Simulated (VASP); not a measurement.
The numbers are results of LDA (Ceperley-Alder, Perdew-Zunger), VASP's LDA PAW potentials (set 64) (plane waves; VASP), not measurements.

VASP input:

**INCAR**
```
SYSTEM = HfGe2
EDIFF = 1E-6   # SCF stop (eV)
ISMEAR = -1   # Fermi-Dirac
LCHARG = .FALSE.
PREC = Accurate
ALGO = Normal   # blocked Davidson
LMAXMIX = 6   # l cut-off of mixed one-centre charges
SIGMA = 0.136
ENCUT = 300   # plane-wave cut-off (eV)
NELM = 100   # most electronic steps
LWAVE = .FALSE.
LASPH = .TRUE.   # aspherical one-centre terms
LREAL = .FALSE.   # projection in real space or not
ISIF = 2   # forces and stress, cell fixed
```

File KPOINTS:
```
Automatic mesh
0
Gamma
4 4 4
0 0 0
```

**POSCAR**
```
HfGe2
1
    1.9077000000    -7.5020000000     0.0000000000
    1.9077000000     7.5020000000     0.0000000000
    0.0000000000     0.0000000000     3.7798000000
Hf Ge
2 4
Direct
  0.8812090000   0.1015040000   0.2445920000
  0.1054510000   0.8831970000   0.7548200000
  0.2517140000   0.7505820000   0.2458840000
  0.7612480000   0.2604530000   0.7507450000
  0.5644370000   0.4542300000   0.2559240000
  0.4359410000   0.5500340000   0.7480360000
```

POTCAR, in this order: Hf_pv Ge_d (LDA.64 set). Program: vasp_std.

What VASP printed:

### OSZICAR
```
       N       E                     dE             d eps       ncg     rms          rms(c)
DAV:   1     0.633930448069E+03    0.63393E+03   -0.27654E+04  3888   0.308E+03
DAV:   2     0.601562852632E+02   -0.57377E+03   -0.56050E+03  3240   0.700E+02
DAV:   3    -0.418162424857E+02   -0.10197E+03   -0.99601E+02  3649   0.188E+02
DAV:   4    -0.470268835937E+02   -0.52106E+01   -0.51252E+01  3992   0.461E+01
DAV:   5    -0.471307991587E+02   -0.10392E+00   -0.10362E+00  3904   0.676E+00    0.566E+01
DAV:   6    -0.455876666308E+02    0.15431E+01   -0.49223E+00  5294   0.101E+01    0.349E+01
DAV:   7    -0.454656653243E+02    0.12200E+00   -0.14872E+00  3950   0.803E+00    0.473E+00
DAV:   8    -0.454275159554E+02    0.38149E-01   -0.21945E-01  4282   0.605E+00    0.153E+00
DAV:   9    -0.454248642779E+02    0.26517E-02   -0.64325E-02  3974   0.188E+00    0.436E-01
DAV:  10    -0.454241894678E+02    0.67481E-03   -0.98114E-03  4168   0.115E+00    0.198E-01
DAV:  11    -0.454241723774E+02    0.17090E-04   -0.13155E-03  4089   0.716E-01    0.989E-02
DAV:  12    -0.454241588855E+02    0.13492E-04   -0.37240E-04  4128   0.163E-01    0.495E-02
DAV:  13    -0.454241553873E+02    0.34982E-05   -0.43659E-05  3952   0.568E-02    0.220E-02
DAV:  14    -0.454241547324E+02    0.65489E-06   -0.75064E-06  3736   0.386E-02
   1 F= -.45424155E+02 E0= -.45355886E+02  d E =-.136537E+00
```

OUTCAR:
```
------------------------ aborting loop because EDIFF is reached ----------------------------------------
  FORCE on cell =-STRESS in cart. coord.  units (eV):
  Direction    XX          YY          ZZ          XY          YZ          ZX
  --------------------------------------------------------------------------------------
  Total       -4.7251127     -4.7050015     -4.8644089     -0.1841525     -0.2107600      0.0406503
  in kB      -69.9740161    -69.6761890    -72.0368482     -2.7271077     -3.1211372      0.6019889
  external PRESSURE =     -70.5623511 kB  Pullay stress =       0.0000000 kB
  volume of cell :      108.19
      direct lattice vectors                 reciprocal lattice vectors
     1.907700000 -7.502000000  0.000000000     0.262095717 -0.066648894  0.000000000
     1.907700000  7.502000000  0.000000000     0.262095717  0.066648894  0.000000000
     0.000000000  0.000000000  3.779800000     0.000000000  0.000000000  0.264564263
  FREE ENERGIE OF THE ION-ELECTRON SYSTEM (eV)
  ---------------------------------------------------
  free  energy   TOTEN  =       -45.4241547324 eV

  energy  without entropy=      -45.2876177231  energy(sigma->0) =      -45.35588623
```
(Selected blocks of OUTCAR.)

At this cut-off the stress carries a Pulay error, which pulls relaxed volumes low.

The structure comes from a measured HfGe2 entry of the Crystallography Open Database, whose conditions weren't checked. The cell was not relaxed at this level, atoms are displaced from their ideal sites. The k-mesh is coarse (spacing up to 0.42 per Å, 2π included), so the numbers may not be converged in it.
